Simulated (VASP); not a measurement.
# NiTe2 (Fm-3m) in VASP: a series of runs, part 2 of 2

VASP 6.6.1.

## (4) Single point, r2SCAN+rVV10

This run uses another cell than the first one, of 23.02 Å³/atom.

File POSCAR:

```
NiTe2
1.0
    0.0000000000      3.2564153266      3.2564153266
    3.2564153266      0.0000000000      3.2564153266
    3.2564153266      3.2564153266      0.0000000000
Ni Te
1 2
Direct
    0.0000000000      0.0000000000      0.0000000000
    0.2500000000      0.2500000000      0.2500000000
    0.7500000000      0.7500000000      0.7500000000
```

File INCAR.step1:

```
PREC = Accurate
ENCUT = 660
ISMEAR = -1
SIGMA = 0.03
LREAL = F
LASPH = T
NELM = 120
NBANDS = 18
GGA = PE
ALGO = Normal
EDIFF = 1E-5
LWAVE = T
LCHARG = F
GGA_COMPAT = F
```

File INCAR.step2:

```
PREC = Accurate
ENCUT = 660
EDIFF = 1E-6
ISMEAR = -1
SIGMA = 0.03
LREAL = F
LASPH = T
NELM = 120
ALGO = Normal
ISIF = 2
LWAVE = F
LCHARG = F
METAGGA = R2SCAN
LMIXTAU = T
LUSE_VDW = T
IVDW_NL = 2
BPARAM = 11.95
CPARAM = 0.0093
NBANDS = 18
ISTART = 1
GGA_COMPAT = F
```

File KPOINTS:

```
Automatic mesh
0
Gamma
  6 6 6
```

Potentials or basis: VASP PAW PBE potentials, release 64 (Ni, Te).

The run is started by

```bash
$ cat potpaw_PBE.64/Ni/POTCAR potpaw_PBE.64/Te/POTCAR > POTCAR
$ cp INCAR.step1 INCAR
$ mpirun -np 1 vasp_std > vasp.out
$ cp INCAR.step2 INCAR
$ mpirun -np 1 vasp_std > vasp.out
```

OUTCAR:

```text
PREC = Accurate
   ENCUT = 660
   EDIFF = 1E-6
   ISMEAR = -1
   LREAL = F
   LASPH = T
   NELM = 120
   ISIF = 2
   METAGGA = R2SCAN
   IVDW_NL = 2
   BPARAM = 11.95
   ISTART = 1

 ion  position               nearest neighbor table
   1  0.000  0.000  0.000-   3 2.82   3 2.82   3 2.82   2 2.82   3 2.82   2 2.82   2 2.82   2 2.82

   2  0.250  0.250  0.250-   1 2.82   1 2.82   1 2.82   1 2.82   3 3.26   3 3.26   3 3.26   3 3.26
                             3 3.26   3 3.26
   3  0.750  0.750  0.750-   1 2.82   1 2.82   1 2.82   1 2.82   2 3.26   2 3.26   2 3.26   2 3.26
                             2 3.26   2 3.26

  LATTYP: Found a face centered cubic cell.
 ALAT       =     6.5128306532

  Lattice vectors:

 A1 = (   0.0000000000,   3.2564153266,   3.2564153266)
 A2 = (   3.2564153266,   0.0000000000,   3.2564153266)
 A3 = (   3.2564153266,   3.2564153266,   0.0000000000)

Analysis of symmetry for initial positions (statically):
=====================================================================
 Subroutine PRICEL returns:
 Original cell was already a primitive cell.

 Routine SETGRP: Setting up the symmetry group for a
 face centered cubic supercell.

 Subroutine GETGRP returns: Found 48 space group operations
 (whereof 48 operations were pure point group operations)
 out of a pool of 48 trial point group operations.

The static configuration has the point symmetry O_h .

Analysis of symmetry for dynamics (positions and initial velocities):
=====================================================================
 Subroutine PRICEL returns:
 Original cell was already a primitive cell.

 Routine SETGRP: Setting up the symmetry group for a
 face centered cubic supercell.

 Subroutine GETGRP returns: Found 48 space group operations
 (whereof 48 operations were pure point group operations)
 out of a pool of 48 trial point group operations.
[... 110 lines left out ...]
   EFERMI_NEDOS =   21; number of points for ismear=-14 and -15
   IALGO  =     38    algorithm
   IMIX   =      4    mixing-type and parameters
     AMIX     =   0.40;   BMIX     =  1.00
     AMIX_MAG =   1.60;   BMIX_MAG =  1.00
  volume/ion in A,a.u.               =      23.02       155.35
  Fermi-wavevector in a.u.,A,eV,Ry     =   1.118062  2.112831 17.008139  1.250063
  Thomas-Fermi vector in A             =   2.254690
   LORBIT       =      0    0 simple, 1 ext, 2 COOP (PROOUT), +10 PAW based schemes
   METAGGA = R2SCAN    functional components
   LHFCALC =     F    Hartree Fock is set to
   AEXX    =    0.0000 exact exchange contribution
   IVDW_NL    =     2    kernel type
   BPARAM     =11.9500
   IVDW    =     0    specifies the selected vdW correction
   LEPSILON=     F    determine dielectric tensor
   LRPA    =     F    only Hartree local field effects (RPA)
 non-spin polarized calculation
  energy-cutoff  :      660.00
  volume of cell :       69.06
 maximum number of plane-waves:      2698
 NGX is ok and might be reduce to    40
   NGX = 19   NGY = 19   NGZ = 19

 number of electron      21.9999995 magnetization

 Free energy of the ion-electron system (eV)
  ---------------------------------------------------
  ext. energy  EPLUGINS =         0.00000000
  ---------------------------------------------------
  free energy    TOTEN  =       -61.58447588 eV

  energy without entropy =      -61.57553510  energy(sigma->0) =      -61.58000549

 E-fermi :   8.3666     XC(G=0): -10.9905

 val. band max:        8.3552065885   @ k =  -0.3333   0.1667   0.0000
 cond. band min:       8.4312078396   @ k =   0.3333   0.1667   0.0000
 fundamental gap:      0.0760012512
 Fermi energy:         8.3665681817

 k-point     1 :       0.0000    0.0000    0.0000
  band No.  band energies     occupation
      1      -6.5626      2.00000
      2      -0.9533      2.00000
      3       3.4554      2.00000
      4       3.4554      2.00000
      5       3.4554      2.00000
      6       6.4268      2.00000
[... 313 lines left out ...]
      5       3.9022      2.00000
      6       5.7221      2.00000
[... 10 lines left out ...]
     17      16.6868      0.00000
     18      18.1126      0.00000

------------------------ aborting loop because EDIFF is reached ----------------------------------------

  FORCE on cell =-STRESS in cart. coord.  units (eV):
  Direction    XX          YY          ZZ          XY          YZ          ZX
  --------------------------------------------------------------------------------------
  -------------------------------------------------------------------------------------
  Total        0.1334516      0.1334516      0.1334516      0.0000000      0.0000000     -0.0000000
  in kB        3.0958872      3.0958872      3.0958872      0.0000000      0.0000000     -0.0000000
  external PRESSURE =       3.0958872 kB  Pullay stress =       0.0000000 kB

 VOLUME and BASIS-vectors are now :
 -----------------------------------------------------------------------------
  energy-cutoff  :      660.00
  volume of cell :       69.06
      direct lattice vectors                 reciprocal lattice vectors
     0.000000000  3.256415327  3.256415327    -0.153543068  0.153543068  0.153543068
     3.256415327  0.000000000  3.256415327     0.153543068 -0.153543068  0.153543068
     3.256415327  3.256415327  0.000000000     0.153543068  0.153543068 -0.153543068

 POSITION                                       TOTAL-FORCE (eV/Angst)
 -----------------------------------------------------------------------------------
      0.00000      0.00000      0.00000        -0.000000     -0.000000      0.000000
      1.62821      1.62821      1.62821         0.000000      0.000000      0.000000
      4.88462      4.88462      4.88462        -0.000000     -0.000000     -0.000000
 -----------------------------------------------------------------------------------
    total drift:                               -0.000000      0.000000      0.000000

  FREE ENERGIE OF THE ION-ELECTRON SYSTEM (eV)
  ---------------------------------------------------
  free  energy   TOTEN  =       -61.5844758821 eV

  energy  without entropy=      -61.5755350985  energy(sigma->0) =      -61.58000549
```

Run time: 3.9 min. Hardware: 1 thread of Intel Xeon 8481C, shared host; peak memory 0.5 GiB.

Results:

```
Free energy            : -61.5845 eV
Pressure               : 0.3 GPa
Band gap on the k mesh : zero (bands 11 and 12 overlap by 1.46 eV)
```

Caveat: the structure was generated, so it needn't be the stable form of NiTe2; the PAW data sets were made with another functional, which shifts forces and pressure a little; spin-orbit coupling is left out, which moves the levels of the heavy elements. Spin polarisation is off, so any magnetic state and its effect on volume and gap are missing.

## (5) Single point, r2SCAN+rVV10

This run uses another cell than the first one, of 23.02 Å³/atom.

POSCAR is that of step 4.

File INCAR.step1:

```
PREC     = Accurate       # precision mode
ENCUT    = 660            # plane-wave cutoff, eV
ISMEAR   = -1             # smearing method
SIGMA    = 0.03           # smearing width, eV
LREAL    = F              # projectors in reciprocal space
LASPH    = T              # aspherical terms in the spheres
NELM     = 120            # most SCF steps
NBANDS   = 18             # bands
GGA      = PE             # functional
ALGO     = Normal         # electronic algorithm
EDIFF    = 1E-5           # SCF threshold, eV
LWAVE    = T              # write WAVECAR
LCHARG   = F              # write CHGCAR
GGA_COMPAT= F
```

File INCAR.step2:

```
PREC     = Accurate       # precision mode
ENCUT    = 660            # plane-wave cutoff, eV
EDIFF    = 1E-6           # SCF threshold, eV
ISMEAR   = -1             # smearing method
SIGMA    = 0.03           # smearing width, eV
LREAL    = F              # projectors in reciprocal space
LASPH    = T              # aspherical terms in the spheres
NELM     = 120            # most SCF steps
ALGO     = Normal         # electronic algorithm
ISIF     = 2              # what is computed and relaxed
LWAVE    = F              # write WAVECAR
LCHARG   = T              # write CHGCAR
METAGGA  = R2SCAN         # meta-GGA
LMIXTAU  = T            
LUSE_VDW = T            
IVDW_NL  = 2            
BPARAM   = 11.95        
CPARAM   = 0.0093       
LELF     = T              # ELF
LVHAR    = T            
NBANDS   = 18             # bands
ISTART   = 1            
GGA_COMPAT= F
```

File KPOINTS:

```
regular mesh
0
Gamma
  8 8 8
```

The run is started by

```bash
$ cat potpaw_PBE.64/Ni/POTCAR potpaw_PBE.64/Te/POTCAR > POTCAR
$ cp INCAR.step1 INCAR
$ mpirun -np 1 vasp_std > vasp.out
$ cp INCAR.step2 INCAR
$ mpirun -np 1 vasp_std > vasp.out
```

It took 6.4 min on 1 thread of Intel Xeon 8481C, shared host; peak memory 0.52 GiB.

The run converged. Its results:

- Free energy: -61.5997 eV
- Pressure: 0.2 GPa
- Band gap on the k mesh: zero (bands 11 and 12 overlap by 1.57 eV)

Levels at points of the mesh, in eV from the Fermi level:
```tsv
k point	band 8	band 9	band 10	band 11	band 12	band 13	band 14	band 15
(0.00, 0.00, 0.00)	-0.34	-0.34	-0.34	-0.30	-0.30	-0.30	2.70	2.70
(0.50, 0.00, 0.00)	-2.58	-1.88	-1.88	-1.14	-0.17	-0.17	5.35	6.45
(0.50, 0.50, 0.00)	-2.07	-1.81	-1.30	0.95	2.26	2.26	2.79	7.01
```

Caveat: the structure was generated, so it needn't be the stable form of NiTe2; the PAW data sets were made with another functional, which shifts forces and pressure a little; spin-orbit coupling is left out, which moves the levels of the heavy elements.

## (6) Overview

| task | level | cell | k mesh | cutoff (eV) | gap on the mesh (eV) | pressure (GPa) |
| --- | --- | --- | --- | --- | --- | --- |
| single point | PBEsol | a = 4.567 Å, angles 60.0°, 3 atoms | 6 × 6 × 6 | 600 | none | 0.1 |
| relaxation of cell and atoms | PBEsol | relaxed from a = 4.707 Å, angles 60.0°, 3 atoms | 6 × 6 × 6 | 600 | none | 0.0 |
| single point | r2SCAN+rVV10 | a = 4.605 Å, angles 60.0°, 3 atoms | 6 × 6 × 6 | 660 | none | 0.3 |
| single point | r2SCAN+rVV10 | a = 4.605 Å, angles 60.0°, 3 atoms | 8 × 8 × 8 | 660 | none | 0.2 |

Alike in all rows: potentials or basis VASP PAW PBE potentials, release 64 (Ni, Te); no spin polarisation; smearing fermi-dirac 0.03 eV.

Caveats: the structure was generated, so it needn't be the stable form of NiTe2; the PAW data sets were made with another functional, which shifts forces and pressure a little; spin-orbit coupling is left out, which moves the levels of the heavy elements.

Absolute energies hang on the potentials; compare differences alone.

The gap in the log of VASP goes by the Fermi energy; the results here count the filled bands.